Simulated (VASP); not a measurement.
Computed with PBEsol GGA, VASP's PBE PAW potentials (set 64) (plane waves; VASP).

A VASP calculation is set up with these files.

### INCAR
```
SYSTEM = CrSb
PREC = Accurate
ENCUT = 400
EDIFF = 1E-7
NELM = 100
ALGO = Normal
LREAL = .FALSE.
LASPH = .TRUE.
ISMEAR = 0
SIGMA = 0.05
GGA = PS
LMAXMIX = 4
LWAVE = .FALSE.
LCHARG = .FALSE.
LORBIT = 11
ICHARG = 11
```

### KPOINTS
```
k-points along high-symmetry lines
15
Line-mode
Reciprocal
  0.000000   0.000000   0.000000 ! GAMMA
  0.000000   0.500000   0.000000 ! X

  0.000000   0.500000   0.000000 ! X
  0.500000   0.500000   0.000000 ! M

  0.500000   0.500000   0.000000 ! M
  0.000000   0.000000   0.000000 ! GAMMA

  0.000000   0.000000   0.000000 ! GAMMA
  0.500000   0.500000   0.500000 ! R

  0.500000   0.500000   0.500000 ! R
  0.000000   0.500000   0.000000 ! X

  0.500000   0.500000   0.500000 ! R
  0.500000   0.500000   0.000000 ! M
```

POSCAR:
```
CrSb
6.3304870
  0.4999999960   0.0000000000   0.0000000000
  0.0000000000   0.4999999960   0.0000000000
  0.0000000000   0.0000000000   0.4999999960
Cr Sb
1 1
Direct
  0.0000000000   0.0000000000   0.0000000000
  0.5000000000   0.5000000000   0.5000000000
```

POTCAR, in this order: Cr_pv Sb (PBE.64 set). Program: vasp_std. Read from the step before: CHGCAR.

Output

### OUTCAR
```
 ion  position               nearest neighbor table
   1  0.000  0.000  0.000-   2 2.74   2 2.74   2 2.74   2 2.74   2 2.74   2 2.74   2 2.74   2 2.74
  LATTYP: Found a simple cubic cell.
 ALAT       =     3.1652434746
 Subroutine PRICEL returns:
 Original cell was already a primitive cell.
 Subroutine GETGRP returns: Found 48 space group operations
The static configuration has the point symmetry O_h .
The dynamic configuration has the point symmetry O_h .
 Subroutine INISYM returns: Found 48 space group operations
   k-points           NKPTS =     90   k-points in BZ     NKDIM =     90   number of bands    NBANDS=     12
   number of dos      NEDOS =    301   number of ions     NIONS =      2
   total plane-waves  NPLWV =  13824
   dimension x,y,z NGX =    24 NGY =   24 NGZ =   24
   dimension x,y,z NGXF=    48 NGYF=   48 NGZF=   48
   ions per type =               1   1
   PREC   = accura    normal or accurate (medium, high low for compatibility)
   ISTART =      0    job   : 0-new  1-cont  2-samecut
   ICHARG =     11    charge: 1-file 2-atom 10-const
   ISPIN  =      1    spin polarized calculation?
   LNONCOLLINEAR =      F non collinear calculations
   LSORBIT =      F    spin-orbit coupling
   INIWAV =      1    electr: 0-lowe 1-rand  2-diag
   ENCUT  =  400.0 eV  29.40 Ry    5.42 a.u.   5.16  5.16  5.16*2*pi/ulx,y,z
   NELM   =    100;   NELMIN=  2; NELMDL= -5     # of ELM steps
   EDIFF  = 0.1E-06   stopping-criterion for ELM
   LREAL  =      F    real-space projection
   NLSPLINE    = F    spline interpolate recip. space projectors
   LMAXMIX     =    4 max onsite mixed and CHGCAR
   VOSKOWN=      0    Vosko Wilk Nusair interpolation
   EDIFFG = 0.1E-05   stopping-criterion for IOM
   NSW    =      0    number of steps for IOM
   NBLOCK =      1;   KBLOCK =      1    inner block; outer block
   IBRION =     -1    ionic relax: 0-MD 1-quasi-New 2-CG
   NFREE  =      0    steps in history (QN), initial steepest desc. (CG)
   ISIF   =      2    stress and relaxation
   ISYM   =      2    0-nonsym 1-usesym 2-fastsym
   TEIN   =    0.0    initial temperature
   TEBEG  =    0.0;   TEEND  =   0.0 temperature during run
   SMASS  =  -3.00    Nose mass-parameter (am)
   PSTRESS=    0.0 pullay stress
   NELECT =      17.0000    total number of electrons
   EFERMI =   0.00;   METHOD = LEGACY
   ISMEAR =     0;   SIGMA  =   0.05  broadening in eV -4-tet -1-fermi 0-gaus
   IALGO  =     38    algorithm
   LDIAG  =      T    sub-space diagonalisation (order eigenvalues)
   IMIX   =      4    mixing-type and parameters
     AMIX     =   0.40;   BMIX     =  1.00
     AMIX_MAG =   1.60;   BMIX_MAG =  1.00
     AMIN     =   0.10
   GGA     = PS    functional components
   VOSKOWN =     0    Vosko Wilk Nusair interpolation
   LHFCALC =     F    Hartree Fock is set to
   LHFONE  =     F    Hartree Fock one center treatment
   AEXX    =    0.0000 exact exchange contribution
   IVDW    =     0    specifies the selected vdW correction
   LEPSILON=     F    determine dielectric tensor
   LRPA    =     F    only Hartree local field effects (RPA)
  energy-cutoff  :      400.00
  volume of cell :       31.71
      direct lattice vectors                 reciprocal lattice vectors
     3.165243475  0.000000000  0.000000000     0.315931462  0.000000000  0.000000000
     0.000000000  3.165243475  0.000000000     0.000000000  0.315931462  0.000000000
     0.000000000  0.000000000  3.165243475     0.000000000  0.000000000  0.315931462
 k-point     1 :   0.0000 0.0000 0.0000  plane waves:     587
 k-point     2 :   0.0000 0.0357 0.0000  plane waves:     587
 k-point     3 :   0.0000 0.0714 0.0000  plane waves:     591
 k-point     4 :   0.0000 0.1071 0.0000  plane waves:     575
 k-point     5 :   0.0000 0.1429 0.0000  plane waves:     575
 k-point     6 :   0.0000 0.1786 0.0000  plane waves:     574
 k-point     7 :   0.0000 0.2143 0.0000  plane waves:     578
 k-point     8 :   0.0000 0.2500 0.0000  plane waves:     582
 k-point     9 :   0.0000 0.2857 0.0000  plane waves:     566
 k-point    10 :   0.0000 0.3214 0.0000  plane waves:     570
 k-point    11 :   0.0000 0.3571 0.0000  plane waves:     578
...
```

**OSZICAR**
```
       N       E                     dE             d eps       ncg     rms          rms(c)
DAV:   1     0.904795969869E+02    0.90480E+02   -0.78355E+03  2384   0.110E+03
DAV:   2    -0.943912556578E+01   -0.99919E+02   -0.96174E+02  2276   0.301E+02
DAV:   3    -0.128305652861E+02   -0.33914E+01   -0.32471E+01  2672   0.606E+01
DAV:   4    -0.129166415613E+02   -0.86076E-01   -0.85752E-01  2820   0.839E+00
DAV:   5    -0.129191088161E+02   -0.24673E-02   -0.24662E-02  2932   0.123E+00
DAV:   6    -0.129191958800E+02   -0.87064E-04   -0.87062E-04  2972   0.161E-01
DAV:   7    -0.129191967919E+02   -0.91189E-06   -0.91200E-06  2864   0.152E-02
DAV:   8    -0.129191968105E+02   -0.18582E-07   -0.17286E-07  1888   0.171E-03
   1 F= -.12919197E+02 E0= -.12915535E+02  d E =-.732398E-02
```

File OUTCAR:
```
 val. band max:       12.1603547457   @ k =   0.0714   0.0714   0.0000

 cond. band min:      12.1633203631   @ k =   0.0714   0.5000   0.0000



 k-point     1 :       0.0000    0.0000    0.0000
  band No.  band energies     occupation
      1     -30.7525      2.00000
      2     -30.7525      2.00000
      3     -30.7525      2.00000
      4      -1.8544      2.00000
      5       9.8613      2.00000
      6       9.8613      2.00000
      7      12.1998      0.28614
      8      12.1998      0.28614
      9      12.1998      0.28614
     10      13.1138      0.00000
     11      13.1138      0.00000
     12      13.1138      0.00000

 k-point     2 :       0.0000    0.0357    0.0000
  band No.  band energies     occupation
      1     -30.7533      2.00000
      2     -30.7524      2.00000
      3     -30.7524      2.00000
      4      -1.8348      2.00000
      5       9.8216      2.00000
      6       9.8663      2.00000
      7      12.1118      1.84496
      8      12.1118      1.84496
      9      12.1998      0.28536
     10      13.0264      0.00000
     11      13.2220      0.00000
     12      13.2220      0.00000

 k-point     3 :       0.0000    0.0714    0.0000
  band No.  band energies     occupation
      1     -30.7557      2.00000
      2     -30.7522      2.00000
      3     -30.7522      2.00000
      4      -1.7761      2.00000
      5       9.6922      2.00000
      6       9.8810      2.00000
      7      11.9187      2.00000
      8      11.9187      2.00000
      9      12.1999      0.28423
     10      12.8100      0.00000
     11      13.4756      0.00000
     12      13.4756      0.00000

 k-point     4 :       0.0000    0.1071    0.0000
  band No.  band energies     occupation
      1     -30.7590      2.00000
      2     -30.7515      2.00000
      3     -30.7515      2.00000
      4      -1.6788      2.00000
      5       9.4489      2.00000
      6       9.9051      2.00000
      7      11.6979      2.00000
...
```

The density is held fixed in this step, so its total energy and stress have no physical meaning. Unless said otherwise, spin-orbit coupling is left out, though it shifts the bands of the heavy elements here.

The structure was generated: CrSb was put into the CsCl type type (Pm-3m), which need not be its known phase. It was relaxed first, which changed the volume by -33 %. The run is not spin-polarised, so no magnetic state was tried. The electron count is odd and the run is not spin-polarised, which forces a metal.
